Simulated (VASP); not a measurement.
VASP runs on Ta$_{2}$N (space group P-3m1) share one base input (PBE GGA, plane waves, VASP's PBE PAW potentials (set 64)) and change the settings named in each case.

**INCAR**
```
SYSTEM = Ta2N
PREC = Accurate
ENCUT = 400
EDIFF = 1E-6
NELM = 100
ALGO = Normal
LREAL = .FALSE.
LASPH = .TRUE.
ISMEAR = 0
SIGMA = 0.05
GGA = PE
LMAXMIX = 6
LWAVE = .FALSE.
LCHARG = .FALSE.
ISIF = 2
```

File POSCAR:
```
Ta2N
1
    3.1063230000     0.0000000000     0.0000000000
   -1.5531610000     2.6901550000     0.0000000000
    0.0000000000     0.0000000000     4.8596130000
Ta N
2 1
Direct
  0.6666670000   0.3333330000   0.7452900000
  0.3333330000   0.6666670000   0.2547100000
  0.0000000000   0.0000000000   0.0000000000
```

File KPOINTS:
```
Automatic mesh
0
Gamma
12 12 7
0 0 0
```

POTCAR, in this order: Ta_pv N (PBE.64 set). Program: vasp_std.

| change | E(σ→0) (eV/atom) | pressure (GPa) | largest force (eV/Å) | −TS (eV) |
|---|---|---|---|---|
| base run | -11.4609 | -0.95 | 0.028 | -0.0013 |
| GGA = PS | -12.1573 | -8.85 | 0.295 | -0.0015 |
| GGA_COMPAT = .FALSE., LNONCOLLINEAR = .TRUE., LSORBIT = .TRUE., MAGMOM = 0.0 0.0 0.0 0.0 0.0 0.0 0.0 0.0 0.0, program vasp_ncl | -11.9212 | -0.62 | 0.027 | -0.0014 |
| KPOINTS 3×3×2 Γ-centred mesh | -11.2959 | 2.35 | 1.831 | -0.0038 |
| LDAU = .TRUE., LDAUJ = 0 0, LDAUL = 2 -1, LDAUTYPE = 2, LDAUU = 7.0 0 | -7.3659 | 19.91 | 0.948 | -0.0020 |
 Energies of different potentials or functionals have different zeros.  Unless said otherwise, spin-orbit coupling is left out, though it shifts the bands of the heavy elements here. At 400 eV the pressure can carry a Pulay error.

Left out are runs that ran out of time, are held back, or changed the cell or the kind of run, fixed moments of cells without a moment, rows past the twelfth, gaps on odd meshes, pressures of charged cells and columns that move by less than the noise.

The structure comes from a computed database's Ta2N entry; how it stands against other phases isn't given here. The cell was not relaxed at this level, its lattice was scaled by up to 2.5 %.
